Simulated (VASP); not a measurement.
Input for VASP

INCAR:
```
SYSTEM = SrTe
PREC = Accurate
ENCUT = 400
EDIFF = 1E-6
NELM = 100
ALGO = Normal
LREAL = .FALSE.
LASPH = .TRUE.
ISMEAR = 0
SIGMA = 0.05
GGA = PE
LMAXMIX = 4
LWAVE = .FALSE.
LCHARG = .FALSE.
ISIF = 2
IBRION = 2
NSW = 40
EDIFFG = 0.01
```

### KPOINTS
```
Automatic mesh
0
Gamma
5 5 5
0 0 0
```

### POSCAR
```
SrTe
1
    0.0000000000     3.3966000000     3.3966000000
    3.3966000000     0.0000000000     3.3966000000
    3.3966000000     3.3966000000     0.0000000000
Sr Te
1 1
Direct
 -0.0103044221   0.0103044221   0.0250250250
  0.5000000000   0.5000000000   0.5000000000
```

POTCAR, in this order: Sr_sv Te (PBE.64 set). Program: vasp_std.

The resulting files:

standard output:
```
 POSCAR found type information on POSCAR SrTe
 POSCAR found :  2 types and       2 ions
 Reading from existing POTCAR
 Reading from existing POTCAR
 LDA part: xc-table for (Slater+PW92), standard interpolation
 POSCAR, INCAR and KPOINTS ok, starting setup
 WAVECAR not read
 entering main loop
       N       E                     dE             d eps       ncg     rms          rms(c)
DAV:   1     0.615078412130E+02    0.61508E+02   -0.60017E+03   936   0.930E+02
DAV:   2    -0.423290845057E+01   -0.65741E+02   -0.61952E+02  1140   0.187E+02
DAV:   3    -0.818784395512E+01   -0.39549E+01   -0.39356E+01  1420   0.413E+01
DAV:   4    -0.834844597899E+01   -0.16060E+00   -0.16047E+00  1392   0.753E+00
DAV:   5    -0.835077182758E+01   -0.23258E-02   -0.23257E-02  1344   0.882E-01    0.138E+01
DAV:   6    -0.823596490803E+01    0.11481E+00   -0.22852E-01  1164   0.266E+00    0.832E+00
DAV:   7    -0.823993982062E+01   -0.39749E-02   -0.24824E-01  1280   0.313E+00    0.105E+00
DAV:   8    -0.823962989994E+01    0.30992E-03   -0.30626E-02  1156   0.866E-01    0.296E-01
DAV:   9    -0.823988243239E+01   -0.25253E-03   -0.10421E-03  1220   0.256E-01    0.101E-01
DAV:  10    -0.824012222746E+01   -0.23980E-03   -0.21516E-04  1176   0.100E-01    0.201E-02
DAV:  11    -0.824014924867E+01   -0.27021E-04   -0.29010E-05  1208   0.354E-02    0.336E-02
DAV:  12    -0.824015052363E+01   -0.12750E-05   -0.23784E-06  1232   0.930E-03    0.365E-03
DAV:  13    -0.824015075029E+01   -0.22666E-06   -0.53998E-07   860   0.448E-03
   1 F= -.82401508E+01 E0= -.82401508E+01  d E =-.824015E+01
 curvature:   0.00 expect dE= 0.000E+00 dE for cont linesearch  0.000E+00
 trial: gam= 0.00000 g(F)=  0.704E-02 g(S)=  0.000E+00 ort = 0.000E+00 (trialstep = 0.100E+01)
 search vector abs. value=  0.704E-02
 bond charge predicted
       N       E                     dE             d eps       ncg     rms          rms(c)
DAV:   1    -0.824576043078E+01   -0.56099E-02   -0.39967E-01   936   0.493E+00    0.309E-01
DAV:   2    -0.824647036608E+01   -0.70994E-03   -0.10855E-02  1212   0.893E-01    0.201E-01
DAV:   3    -0.824644946756E+01    0.20899E-04   -0.53447E-04  1468   0.125E-01    0.941E-02
DAV:   4    -0.824644540968E+01    0.40579E-05   -0.41429E-05  1212   0.459E-02    0.182E-02
DAV:   5    -0.824644686698E+01   -0.14573E-05   -0.67511E-06  1488   0.156E-02    0.967E-03
DAV:   6    -0.824644691040E+01   -0.43413E-07   -0.14134E-07   824   0.325E-03
   2 F= -.82464469E+01 E0= -.82464469E+01  d E =-.629616E-02
 ZBRENT: can't locate minimum, use default step
 trial-energy change:   -0.006296  1 .order   -0.006299   -0.007038   -0.005560
 step:   4.0000(harm=  4.7615)  dis= 0.04846  next Energy=    -8.256906 (dE=-0.168E-01)
 bond charge predicted
       N       E                     dE             d eps       ncg     rms          rms(c)
DAV:   1    -0.825041554667E+01   -0.39687E-02   -0.35945E+00   936   0.148E+01    0.920E-01
DAV:   2    -0.825696637052E+01   -0.65508E-02   -0.99008E-02  1180   0.269E+00    0.590E-01
DAV:   3    -0.825677771549E+01    0.18866E-03   -0.47010E-03  1472   0.378E-01    0.278E-01
DAV:   4    -0.825673998542E+01    0.37730E-04   -0.37801E-04  1192   0.138E-01    0.561E-02
DAV:   5    -0.825675385650E+01   -0.13871E-04   -0.61934E-05  1500   0.471E-02    0.289E-02
DAV:   6    -0.825675438401E+01   -0.52751E-06   -0.12942E-06   956   0.952E-03
   3 F= -.82567544E+01 E0= -.82567544E+01  d E =-.166036E-01
 curvature:  -2.28 expect dE=-0.589E-03 dE for cont linesearch -0.584E-03
 trial: gam=-0.15404 g(F)=  0.258E-03 g(S)=  0.000E+00 ort = 0.134E-02 (trialstep = 0.160E+01)
 search vector abs. value=  0.115E-04
 reached required accuracy - stopping structural energy minimisation
```

File OUTCAR:
```
------------------------ aborting loop because EDIFF is reached ----------------------------------------
  FORCE on cell =-STRESS in cart. coord.  units (eV):
  Direction    XX          YY          ZZ          XY          YZ          ZX
  --------------------------------------------------------------------------------------
  Total       -0.4456978     -0.4514915     -0.4537010     -0.0006516      0.0000000      0.0000000
  in kB       -9.1114577     -9.2298990     -9.2750682     -0.0133202      0.0000000      0.0000000
  external PRESSURE =      -9.2054750 kB  Pullay stress =       0.0000000 kB
  volume of cell :       78.37
      direct lattice vectors                 reciprocal lattice vectors
     0.000000000  3.396600000  3.396600000    -0.147206030  0.147206030  0.147206030
     3.396600000  0.000000000  3.396600000     0.147206030 -0.147206030  0.147206030
     3.396600000  3.396600000  0.000000000     0.147206030  0.147206030 -0.147206030
 POSITION                                       TOTAL-FORCE (eV/Angst)
 -----------------------------------------------------------------------------------
      0.07154      3.42742      3.39660        -0.046190     -0.023244      0.000000
      3.44506      3.41578      3.39660         0.046190      0.023244      0.000000
 -----------------------------------------------------------------------------------
    total drift:                               -0.000550     -0.000314     -0.000000
  FREE ENERGIE OF THE ION-ELECTRON SYSTEM (eV)
  ---------------------------------------------------
  free  energy   TOTEN  =        -8.2567543840 eV

  energy  without entropy=       -8.2567543840  energy(sigma->0) =       -8.25675438

 reached required accuracy - stopping structural energy minimisation
```
(Selected blocks of OUTCAR.)

Question: Read input and log: which fault does this run have?
(A) ICHARG = 11 asks for a fixed density, but there is no CHGCAR
(B) LEPSILON was set with a meta-GGA
(C) NBANDS is too small to hold all electrons
(D) EDIFFG is positive, so the stop tests the energy change and not the forces

Answer: D, EDIFFG is positive, so the stop tests the energy change and not the forces. The run ends without an error. Against the sound run, the energy per atom (σ→0) is nearly the same; the pressure rises by 0.01 GPa; the largest force increases by 0.047 eV/Å; the band gap hardly moves.

To mend it, set EDIFFG = -0.01.

The mended run (PBE GGA, plane waves, VASP's PBE PAW potentials (set 64)) converges, and its OSZICAR ends with
```
   4 F= -.82574202E+01 E0= -.82574202E+01  d E =-.172694E-01
```

The compound is SrTe in the rock salt structure. In the starting cell atoms are displaced from their ideal sites.
